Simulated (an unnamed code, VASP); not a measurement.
# PdS2: VASP beside the unnamed code, part 2 of 2

Aim: how closely do two programs agree when they are given the same cell, functional and k mesh? The cell is taken from a series of runs on this material, whose earlier steps may have relaxed, scaled, displaced or heated it; both programs get it as it stands.

VASP 6.6.1 and the unnamed code.

So far: Set-up; VASP: zone-centre phonons, PBE, pair 1.

### 3. The unnamed code: zone-centre phonons, PBE, pair 1

Level of this step: the unnamed code beside VASP: Kohn-Sham DFT, plane waves, PBE (unnamed code).

The unnamed code runs on its PAW soft_1 files.

The same cell, functional, mesh and smearing now go to the unnamed code, which takes its cutoff from its data sets.

File input.yaml:

```yaml
crystal:
  lattice:
    - [3.8295800242, 0.0, 0.0]
    - [-1.9147900121, 3.3165135868, 0.0]
    - [0.0, 0.0, 30.0]
  atoms:
    - { symbol: Pd, position: [0.3333333333, 0.6666666667, 0.3333333333] }
    - { symbol: S, position: [0.6666666667, 0.3333333333, 0.3684932767] }
    - { symbol: S, position: [0.6666666667, 0.3333333333, 0.2981733899] }
  periodic: [true, true, false]
kpoints:
  mp_grid: { grid: [12, 12, 1] }
hamiltonian:
  xc: pbe
  pseudopotentials: { kind: paw, paw: { folder: soft_1 } }
scf:
  occupations: { method: methfessel_paxton, width: 0.2 }
output:
  eigenvalues: true
phonons:
  method: dfpt
```

Command:

```
> dft run input.yaml --threads 4 --pin off --max-ram 16384MiB --backend cpu --events-out ev --progress --plain --runs-dir out
```

Numbers of over 12 decimals in the logs are rounded to 6 here.

Output:

```text
Engine: dft, aarch64-unknown-linux-gnu
Pseudopotentials: kind: paw
Pseudopotential: Pd, paw, valence charge 18, recommended cutoff 420 eV (normal), soft_1/Pd.paw
Pseudopotential: S, paw, valence charge 6, recommended cutoff 420 eV (normal), soft_1/S.paw
Functional definition: PBE
  parameter kappa = 0.804
  parameter beta = 0.066725
  exchange = pbe_x(kappa = kappa, mu = beta*pi^2/3)
  correlation = pbe_c(beta = beta)
Crystal: 3 atoms, lattice volume = 381.026 Å³
Basis set: ecut = 420 eV, 7445 PW (Γ), exchange–correlation on 54×54×432 points (8 copies of the dense FFT grid, shifted against one another)
Bands: 19, of which v1, the nominal top of the filled ones, is band 15 counted from 1 (14 counted from 0)
Symmetry: 12 space group operations
k-points: 43 of 144 (irreducible under 2 space group operations, time reversal used)
Non-local potential: Pd, projectors of the file, l = 0: 2, l = 1: 2, l = 2: 2, l = 3: 1
Non-local potential: S, projectors of the file, l = 0: 2, l = 1: 2, l = 2: 1
PAW form: soft (Blöchl's): semilocal exchange-correlation on the pseudo side does not see the compensation charge
PAW one-centre angular grid: Pd, 590 points (default); XC on 64 Gauss nodes
PAW one-centre angular grid: S, 110 points (default); XC on 64 Gauss nodes
Initial density: superposition of atomic densities (neutral atoms: chi_scale 0, normalization atom)
Initial wavefunctions: pseudopotential atomic-orbital guess
Functional: x = pbe(κ = 0.804, μ = 0.219515), c = pbe(β = 0.066725)
SCF iter   1: F=—  HF=-8779.722686 eV  |F-HF|=—  |Δ(HF+E_count)|=         —  Δρ=6.16e-2  dr2=2.29e1  ethr=3.10e-3  ⟨swp⟩=14.1  Hψ=7875  notcnv=0
preconditioner: auto → LDOS  [metal: Δε(μ)=0.088 eV  Ē_g=8.369 eV  σ=0.200 eV  W_gap=0.36  n_scr=16 (ndim 8)  ℏωp=8.9 eV  f_vac=0.801  D(μ)=2.31/eV (n_scr^D=8)  β→1.0]
SCF iter   2: F=—  HF=-8777.110675 eV  |F-HF|=—  |Δ(HF+E_count)|=    2.61e0  S|Δr|=    0.00e0  Δρ=2.05e-2  dr2=8.44e-1  ethr=3.10e-3  ⟨swp⟩=4.3  Hψ=2531  notcnv=1
SCF iter   3: F=—  HF=-8776.873793 eV  |F-HF|=—  |Δ(HF+E_count)|=   2.37e-1  S|Δr|=    0.00e0  Δρ=9.84e-3  dr2=3.49e-1  ethr=2.81e-3  ⟨swp⟩=3.1  Hψ=2338  notcnv=0
SCF iter   4: F=—  HF=-8776.811511 eV  |F-HF|=—  |Δ(HF+E_count)|=   6.23e-2  S|Δr|=    0.00e0  Δρ=3.72e-3  dr2=6.54e-2  ethr=1.16e-3  ⟨swp⟩=3.2  Hψ=1821  notcnv=0
SCF iter   5: F=—  HF=-8776.798479 eV  |F-HF|=—  |Δ(HF+E_count)|=   1.30e-2  S|Δr|=    0.00e0  Δρ=1.13e-3  dr2=7.12e-3  ethr=2.18e-4  ⟨swp⟩=2.1  Hψ=1412  notcnv=0
SCF iter   6: F=—  HF=-8776.797628 eV  |F-HF|=—  |Δ(HF+E_count)|=   8.51e-4  S|Δr|=    0.00e0  Δρ=1.63e-4  dr2=1.89e-4  ethr=2.37e-5  ⟨swp⟩=2.8  Hψ=1722  notcnv=0
SCF iter   7: F=—  HF=-8776.797648 eV  |F-HF|=—  |Δ(HF+E_count)|=   2.04e-5  S|Δr|=    0.00e0  Δρ=3.75e-5  dr2=4.71e-6  ethr=6.30e-7  ⟨swp⟩=3.3  Hψ=1887  notcnv=0
SCF iter   8: F=—  HF=-8776.797646 eV  |F-HF|=—  |Δ(HF+E_count)|=   1.91e-6  S|Δr|=    0.00e0  Δρ=9.03e-6  dr2=3.15e-7  ethr=1.57e-8  ⟨swp⟩=3.2  Hψ=1840  notcnv=0
SCF iter   9: F=—  HF=-8776.797726 eV  |F-HF|=—  |Δ(HF+E_count)|=   7.93e-5  S|Δr|=    0.00e0  Δρ=5.82e-6  dr2=2.07e-7  ethr=1.05e-9  ⟨swp⟩=3.6  Hψ=2111  notcnv=0
SCF iter  10: F=—  HF=-8776.797726 eV  |F-HF|=—  |Δ(HF+E_count)|=   3.82e-8  S|Δr|=    0.00e0  Δρ=1.15e-6  dr2=9.07e-9  ethr=6.90e-10  ⟨swp⟩=2.5  Hψ=1206  notcnv=0
SCF iter  11: F=—  HF=-8776.797726 eV  |F-HF|=—  |Δ(HF+E_count)|=   2.52e-9  S|Δr|=    0.00e0  Δρ=1.50e-7  dr2=1.01e-10  ethr=3.02e-11  ⟨swp⟩=3.4  Hψ=1875  notcnv=0
SCF iter  12: F=-8776.797726 eV  HF=-8776.797726 eV  |F-HF|=5.46e-12  |Δ(HF+E_count)|=   1.31e-9  S|Δr|=    0.00e0  Δρ=2.86e-8  dr2=5.26e-12  ethr=1.00e-12  ⟨swp⟩=18.4  Hψ=7904  notcnv=0
SCF 1 converged in 12 iterations: F = -8776.797726 eV  dr2 = 5.26e-12
  greatest PAW one-centre occupation: 1.000 electrons in one spin orbital (limit 2), on the Pd atom at site 0 (counted from 0), in its partial waves of l = 0
DFPT response loops at Γ: preconditioner auto → none (partly filled bands, converged f_vac=0.809); β = 0.50; Broyden in place of MSR1
SCF converged after 12 iterations
Stability not checked: this state was not tested for a lower state beside it, because cold or Methfessel-Paxton smearing, or corrected tetrahedra, fill the levels in a way that the test cannot read (fill_not_monotonic; see scf.lower_state_search)
Free energy (F): -8776.797726 eV
Harris-Foulkes:  -8776.797726 eV  (|F-HF|=5.46e-12)
Internal energy: -8776.798944 eV  (E = F + TS)
E sigma→0 (E₀):  -8776.798030 eV
Entropy (-TS):   0.001218 eV (0.406 meV/atom)
Fermi energy:    -4.066373 eV
Step filling:    the computed levels leave a gap of 0.0000 eV = 0.0 smearing widths at the electron count; against every level under it full and every level over it empty, smearing changes F+E_penalty+E_count by +0.047 meV and its σ→0 estimate by -0.258 meV
--- Per-component energies (eV) ---
  E_band       = -722.415461
  E_kinetic    = 658.324181
  E_local      = -45004.255099  (includes V_loc(G=0)·N_el)
  E_nonlocal   = 441.257036
  E_hartree    = 21983.441498
  E_xc         = -314.448235
  E_vxc        = -338.105925  (∫ρ·V_xc dr)
  E_paw        = -5028.404336  (= ΣΔE_a)
  E_vpaw       = -446.518583  (= ΣTr[D̂ρ^β])
  E_aug_tail   = 0.000236  (compensation charges beyond the density's cutoff)
  E_ewald      = 18487.285776
  E_smearing   = 0.001218  (= −TS)
  E_closure    = 0.000000  (closes the sum)
  Σ components = -8776.797726   (vs F -8776.797726, Δ=0.00e0)
--- Band table (eV; the first three rows and the last of 43) ---
  k-point 0: bands = [... 11 lower, -6.1268, -4.0785, -4.0785, -4.0351, -4.0351, -3.2626, -2.3922, -0.3524]
  k-point 1: bands = [... 11 lower, -6.1728, -4.3752, -4.2545, -4.1902, -4.0139, -3.1892, -2.0097, -0.2705]
  k-point 2: bands = [... 11 lower, -6.3246, -5.0077, -4.6636, -4.5911, -3.8448, -2.9871, -1.2721, -0.0334]
  k-point 42: bands = [... 11 lower, -7.2566, -7.0084, -6.0636, -5.9272, -3.4536, -2.0195, 1.3299, 1.7097]
--- Phonons (Γ-DFPT): 4 representative perturbations + reference, on 43 of 144 k-points (Σ response iterations 20) ---
  k mesh reduced under 2 symmetry operations, with k and −k counted as one. Each operation leaves every solved perturbation unchanged. A smaller set is not used because it would not reduce the number of displacements times k-points to solve
  ASR residual: 8.431e-5 → 0.000e0 eV/Å²; symmetrization residual: 1.879e-5 eV/Å²
  ASR residual per site (eV/Å²): 8.43e-5 3.70e-5 3.70e-5
  Γ frequencies (cm⁻¹): -108.58 -108.58 0.00 0.00 0.00 84.50 178.35 178.35 448.58
  non-analytic LO–TO correction: not included (Born effective charges unavailable; polar crystals: no LO–TO splitting at Γ)
```

It took 59 s on 4 threads of Arm Neoverse V1, shared host; peak memory 1.4 GiB.

Reading the cycles: dr2 is the Hartree energy of the density residual (eV), the measure of convergence; HF is the Harris–Foulkes estimate of the energy, which meets the free energy F at convergence.

### 4. Comparison

Known differences besides the potentials themselves: the unnamed code cuts the interaction across the vacuum, VASP repeats the sheet without a dipole correction; the data sets hold 30 valence electrons in the unnamed code (on its PAW soft_1 files) and 22 in VASP; the cutoff is 420 eV in the unnamed code and 500 eV in VASP. Total energies have different zeros and are not compared.

Both answers:

| quantity | unnamed code | VASP | difference |
| --- | --- | --- | --- |
| optical mode 1 to 2 (imaginary, printed as negative) (cm⁻¹) | -108.6 | -109.4 | +0.9 |
| optical mode 3 (cm⁻¹) | 84.5 | 88.0 | -3.93 % |
| optical mode 4 to 5 (cm⁻¹) | 178.3 | 180.6 | -1.26 % |
| optical mode 6 (cm⁻¹) | 448.6 | 440.6 | +1.81 % |

Modes are paired by rising frequency, not by their patterns, so a pair may set unlike modes beside each other; they are those without the splitting of longitudinal modes. Where the cell holds vacuum, a pressure given here is an average over it and none of the material.

### 5. VASP: zone-centre phonons, PBE, pair 2

Second derivatives magnify differences that forces hide, and they need a tight electronic threshold.

File INCAR:

```
SYSTEM = PdS2
PREC = Accurate
ENCUT = 500
EDIFF = 1E-08
NELM = 120
ISMEAR = 1
SIGMA = 0.2
LREAL = .FALSE.
ALGO = Normal
GGA = PE
NBANDS = 17
LASPH = .TRUE.
LORBIT = 11
LWAVE = .FALSE.
LCHARG = .FALSE.
ISIF = 2
IBRION = 8
GGA_COMPAT = .FALSE.
NELMDL = -8
KPAR = 2
```

File POSCAR:

```
PdS2
1.0
    3.7905026770      0.0000000000      0.0000000000
   -1.8952513385      3.3841975376      0.0000000000
    0.0000000000      0.0000000000     30.0000000000
Pd S
1 2
Direct
    0.3436061371      0.6872122741      0.3333333333
    0.6615302648      0.3230605295      0.3683579778
    0.6615302648      0.3230605295      0.2983086888
```

File KPOINTS:

```
Automatic mesh
0
Gamma
12 12 1
0 0 0
```

PAW data sets: Pd and S (PBE family, release 64).

Command:

```
> mpirun -np 2 vasp_std
```

Output:

```text
[... set-up lines as in an earlier step ...]
 entering main loop
       N       E                     dE             d eps       ncg     rms          rms(c)
DAV:   1     0.175299346505E+03    0.17530E+03   -0.66194E+03  1462   0.866E+02
DAV:   2     0.749826878305E+01   -0.16780E+03   -0.16010E+03  2347   0.166E+02
DAV:   3    -0.131314505313E+02   -0.20630E+02   -0.20378E+02  1919   0.725E+01
DAV:   4    -0.135430246903E+02   -0.41157E+00   -0.40954E+00  1948   0.125E+01
[...]
DAV:  29    -0.132674286584E+02   -0.90302E-07   -0.79761E-11  1361   0.772E-05    0.704E-05
DAV:  30    -0.132674286899E+02   -0.31479E-07    0.49833E-11  1765   0.101E-04    0.105E-05
DAV:  31    -0.132674286929E+02   -0.30523E-08    0.26372E-10  1261   0.356E-05
   1 F= -.13267429E+02 E0= -.13268114E+02  d E =0.205733E-02
 Linear response reoptimize wavefunctions to high precision
DAV:   1    -0.132674286950E+02   -0.20977E-08    0.31224E-10  1281   0.164E-05
DAV:   2    -0.132674286950E+02    0.24556E-10    0.31528E-10  1792   0.477E-06
 Linear response DOF=           6
 Linear response progress:
[...]
RMM:  11    -0.100846453566E+00    0.72776E-07    0.15850E-08  2737   0.108E-04    0.156E-05
RMM:  12    -0.100846475045E+00   -0.21479E-07   -0.26998E-08  2803   0.528E-05    0.962E-06
RMM:  13    -0.100846484954E+00   -0.99090E-08   -0.98001E-09  2813   0.632E-05    0.496E-06
 first order change of Fermi-energy  -0.59784E-01
 force on displaced ion       2 direction 2 :  -0.000  -3.532  -0.716
 Linear response progress:
  Degree of freedom:   6/  6
       N       E                     dE             d eps       ncg     rms          rms(c)
RMM:   1    -0.136235224844E+00   -0.13624E+00   -0.14576E-03  3479   0.192E+00
RMM:   2    -0.133719360113E+00    0.25159E-02   -0.32847E-03  2453   0.347E-01    0.462E-01
RMM:   3    -0.133840086282E+00   -0.12073E-03   -0.59672E-04  2594   0.141E-01    0.263E-01
RMM:   4    -0.134080141942E+00   -0.24006E-03   -0.65198E-04  2603   0.137E-01    0.983E-02
[...]
RMM:  16    -0.133948746394E+00   -0.36929E-07    0.15329E-08  2890   0.799E-05    0.512E-06
RMM:  17    -0.133948741167E+00    0.52272E-08    0.10651E-07  2896   0.605E-05    0.340E-06
RMM:  18    -0.133948745793E+00   -0.46258E-08    0.82533E-08  2874   0.532E-05    0.189E-06
 first order change of Fermi-energy  -0.10681E+01
 force on displaced ion       2 direction 3 :  -0.000  -0.741 -12.653
 Linear response finished
```

From OUTCAR (step 5):

```text
  Total        0.8371304      1.0417319     -0.2731589      0.0000000      0.0000000      0.0000000
  in kB        3.4852180      4.3370333     -1.1372401      0.0000000      0.0000000      0.0000000
  external PRESSURE =       2.2283371 kB  Pullay stress =       0.0000000 kB

 POSITION                                       TOTAL-FORCE (eV/Angst)
 -----------------------------------------------------------------------------------
      0.00000      2.32566     10.00000        -0.000000      0.004681      0.000000
      1.89525      1.09330     11.05074         0.000000     -0.002341     -0.119294
      1.89525      1.09330      8.94926         0.000000     -0.002341      0.119294
 -----------------------------------------------------------------------------------
    total drift:                               -0.000000      0.000465     -0.000027

[... 2 further parts left out ...]
```

### 6. The unnamed code: zone-centre phonons, PBE, pair 2

The same cell, functional, mesh and smearing now go to the unnamed code, which takes its cutoff from its data sets.

The cell is taken from a series of runs on this material, whose earlier steps may have relaxed, scaled, displaced or heated it; both programs get it as it stands.

input.yaml, the sections that differ from step 3:

```yaml
crystal:
  lattice:
    - [3.790502677, 0.0, 0.0]
    - [-1.8952513385, 3.3841975376, 0.0]
    - [0.0, 0.0, 30.0]
  atoms:
    - { symbol: Pd, position: [0.3436061371, 0.6872122741, 0.3333333333] }
    - { symbol: S, position: [0.6615302648, 0.3230605295, 0.3683579778] }
    - { symbol: S, position: [0.6615302648, 0.3230605295, 0.2983086888] }
  periodic: [true, true, false]
# kpoints, hamiltonian, scf, output, phonons: as in step 3
```

Command:

```
> dft run input.yaml --threads 4 --pin off --max-ram 16384MiB --backend cpu --events-out ev --progress --plain --runs-dir out
```

Output:

```text
zone centre: on kpoints.mp_grid the ground state, and the responses unless they are solved on pairs of k-points, stand on 43 of the mesh's 144 k-points, reduced under 2 symmetry operations, with k and −k counted as one. Each operation leaves every solved displacement unchanged or reverses it
[...]
Crystal: 3 atoms, lattice volume = 384.834 Å³
[...]
k-point 2: bands = [... 11 lower, -6.3611, -5.2563, -4.5452, -4.4793, -4.0697, -2.9099, -1.3649, -0.0457]
  k-point 42: bands = [... 11 lower, -7.0816, -6.8045, -6.1682, -5.9829, -3.3298, -2.0422, 1.2801, 1.6287]
[...]
ASR residual: 4.138e-5 → 0.000e0 eV/Å²; symmetrization residual: 1.183e-5 eV/Å²
  ASR residual per site (eV/Å²): 4.14e-5 2.98e-5 2.98e-5
  Γ frequencies (cm⁻¹): -126.10 0.00 0.00 0.00 117.77 161.15 192.52 203.51 458.50
[...]
[key lines of the parts left out:]
SCF converged after 11 iterations
Free energy (F): -8776.815462 eV
Fermi energy:    -4.064721 eV
```

Elapsed: 80 s, on 4 threads of Arm Neoverse V1, shared host; peak memory 1.4 GiB.

### 7. Side by side

What differs besides the data sets and the points named for the pairs above, as far as they apply: the data sets hold 30 valence electrons in the unnamed code (on its PAW soft_1 files) and 22 in VASP. Total energies have different zeros and are not compared.

Both answers:

```csv
quantity,unnamed code,VASP,difference
"optical mode 1 (imaginary, printed as negative) (cm⁻¹)",-126.1,-126.7,+0.6
optical mode 2 (cm⁻¹),117.8,118.2,-0.38 %
optical mode 3 (cm⁻¹),161.2,164.0,-1.73 %
optical mode 4 (cm⁻¹),192.5,191.7,+0.44 %
optical mode 5 (cm⁻¹),203.5,205.4,-0.90 %
optical mode 6 (cm⁻¹),458.5,450.3,+1.82 %
```

Modes are paired by rising frequency, not by their patterns, so a pair may set unlike modes beside each other; they are those without the splitting of longitudinal modes. Where the cell holds vacuum, a pressure given here is an average over it and none of the material.

### 8. Summary of results

| Property | Result |
| --- | --- |
| r.m.s. difference of the optical zone-centre modes, each program's sorted by frequency (zone-centre phonons, PBE, pair 1) | 3.8 cm⁻¹ |
| difference in optical mode 3 (zone-centre phonons, PBE, pair 1) | -3.9 % |
| r.m.s. difference of the optical zone-centre modes, each program's sorted by frequency (zone-centre phonons, PBE, pair 2) | 3.7 cm⁻¹ |
| difference in optical mode 6 (zone-centre phonons, PBE, pair 2) | +1.8 % |

What this shows: The r.m.s. difference of the optical zone-centre modes, each program's sorted by frequency is 3.8 cm⁻¹ (zone-centre phonons, PBE, pair 1). The data sets hold unlike numbers of valence electrons (30 in the unnamed code and 22 in VASP), so part of the differences may come from the potentials. Among the rows given in per cent, the largest difference of the zone-centre phonons, PBE, pair 1 pair is in optical mode 3, -3.9 %. Among the rows given in per cent, the largest difference of the zone-centre phonons, PBE, pair 2 pair is in optical mode 6, +1.8 %. How closely two codes agree says nothing of how well the functional describes the real material.

[Lines on the potential files, build, host, timing and source positions are cut from VASP's logs without a mark.]

[Logs are printed without paths, hosts, clocks, repeated set-up lines and the standing remarks that a program may print on its own settings, such as how far it seeks lower states.]

[Hosts, paths, dates, database ids (printed as entryN), source tags and the programs' standing remarks are cut or masked in the printed files.]

[VASP runs that did not converge can be left out without a line of their own.]
